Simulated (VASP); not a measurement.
SnBiO2, 8 atoms in the cell. The structure is hexagonal, space group P6_3/mmc (No. 194). The conventional cell has a = 3.265 Å, b = 3.265 Å, c = 9.330 Å, α = 90.00°, β = 90.00°, γ = 120.00°. Around Sn (site symmetry -3m) lie 6 O at 2.19 Å and 2 Bi at 2.33 Å. Bi (site symmetry -6m2) has 6 O at 2.24 Å and 2 Sn at 2.33 Å as nearest neighbours. O (site symmetry 3m) is surrounded by 3 Sn at 2.19 Å and 3 Bi at 2.24 Å and 1 O at 2.42 Å. The cell was built by a generator and needn't be a form met in nature.

| Property | Result |
| --- | --- |
| Program | VASP 6.6.1 |
| Task | single point |
| Functional | PBE |
| Potentials or basis | VASP PAW PBE potentials, release 64 (Sn_d, Bi_d, O) |
| Cutoff | 520 eV |
| k mesh | 6 × 6 × 2 |
| Occupations | gaussian, width 0.1 eV |
| Spin | no spin polarisation |
| Dipole correction | no |
| Further INCAR settings | ALGO = Normal; EDIFF = 1e-07; NBANDS = 51 |

Potentials or basis: VASP PAW PBE potentials, release 64 (Sn_d, Bi_d, O).

Run with:

```sh
$ cat potpaw_PBE.64/Sn_d/POTCAR potpaw_PBE.64/Bi_d/POTCAR potpaw_PBE.64/O/POTCAR > POTCAR
$ mpirun -np 1 vasp_std > vasp.out
```

Hardware: 1 thread of Intel(R) Xeon(R) Platinum 8488C (Sapphire Rapids), with other jobs on the host.

Q: Estimate the wall time of this run.

A: Run time: 59 s on 1 thread of Intel(R) Xeon(R) Platinum 8488C (Sapphire Rapids), on a shared host, peak memory 0.21 GiB. Counts: scf iterations 17, k points 14.
